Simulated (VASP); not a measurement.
Here is the system:

```
CELL_PARAMETERS angstrom
      0.00000     2.48846     2.48846
      2.48846     0.00000     2.48846
      2.48846     2.48846     0.00000
ATOMIC_POSITIONS crystal
  Gd 0.99599 0.99117 0.98960
  N  0.50401 0.50883 0.51040
```

Calculation: PBE GGA, VASP's PBE PAW potentials (set 64) (plane waves; VASP). Run with 400 eV cut-off, 7×7×7 Γ-centred mesh, Gaussian smearing of 0.10 eV, potentials Gd N.

At this cut-off the stress carries a Pulay error, which pulls relaxed volumes low. The run has a spin-polarised start. Other spin orders were not tried in this run.

Question: Estimate the cell moment, energy per atom (σ→0), pressure, largest force.

Answer: 
```
Property                         Value
---------------------  ---------------
cell moment                    7.00 μB
energy per atom (σ→0)  -11.596 eV/atom
pressure                     -1.79 GPa
largest force               0.169 eV/Å
```

Question: Give the moment on each site (PAW-sphere projection).

Answer: 
```
site  moment (μB)
----  -----------
Gd1          6.80
N2          -0.08
```

The structure comes from a computed database's GdN entry; how it stands against other phases isn't given here. The cell was not relaxed at this level, atoms are displaced from their ideal sites.
